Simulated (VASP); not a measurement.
A slab of WSe₂ (9 atoms) lies on a slab of Au (16 atoms), which is strained to the upper slab's lattice; vacuum lies outside, and all atoms relax. 3 lateral placings were started. The work of adhesion counts from the two slabs relaxed apart in the same cell; bare or polar faces keep loose bonds or charge there, which raises it. Calculation: PBE GGA with D3 dispersion (Becke-Johnson damping), VASP's PBE PAW potentials (set 64) (plane waves; VASP). Settings: PREC = Normal, LREAL = Auto, 350 eV cut-off, 5×5×1 Γ-centred mesh, first-order Methfessel-Paxton smearing of 0.10 eV, potentials Au W Se.

The placing of lowest energy ends as:

```xyz
25
Lattice="5.6811 0.0000 0.0000 -2.8406 4.9200 0.0000 0.0000 0.0000 28.3104" Properties=species:S:1:pos:R:3 pbc="T T T"
Au     5.6800     0.0014     7.1876
Au     1.4203     0.8200     9.7079
Au     0.0023     1.6409    12.1686
Au    -0.0059     0.0104    14.7023
Au    -1.4203     2.4600     7.1949
Au     0.0005     3.2807     9.7207
Au    -1.4222     4.1015    12.1686
Au    -1.4203     2.4600    14.6781
Au    -0.0007     4.9183     7.1876
Au     4.2612     0.8192     9.7207
Au     2.8402     1.6376    12.1686
Au    -0.0060     4.9097    14.7023
Au     1.4221     2.4603     7.1876
Au     2.8397     3.2801     9.7207
Au     1.4203     4.1000    12.1810
Au     1.4322     2.4600    14.7023
W      3.3143     0.8205    19.2972
W     -2.3668     4.0995    19.2972
W      0.4728     2.4600    19.2972
Se     2.3651     2.4600    20.9830
Se     2.3633     2.4601    17.6138
Se     5.2087     0.8182    20.9830
Se     5.2095     0.8167    17.6138
Se    -0.4724     4.1018    20.9830
Se    -0.4715     4.1032    17.6138
```

Problem. Give the work of adhesion of this placing, and how much the placing matters.

Solution. 0.83 J/m²; the placing hardly matters, as the others bind less by under 0.01 J/m² (0.82 and 0.83 in the table differ mostly by rounding).
```
placing  work of adhesion (J/m²)  distance between the slabs (Å)  work function on the WSe2 side (eV)  on the Au side (eV)
-------  -----------------------  ------------------------------  -----------------------------------  -------------------
1                           0.83                            2.91                                 4.55                 5.46
2                           0.82                            2.90                                 4.53                 5.45
3                           0.83                            2.91                                 4.55                 5.46
```

Runs of the series that failed, ran out of time, didn't relax or are held back are left out.
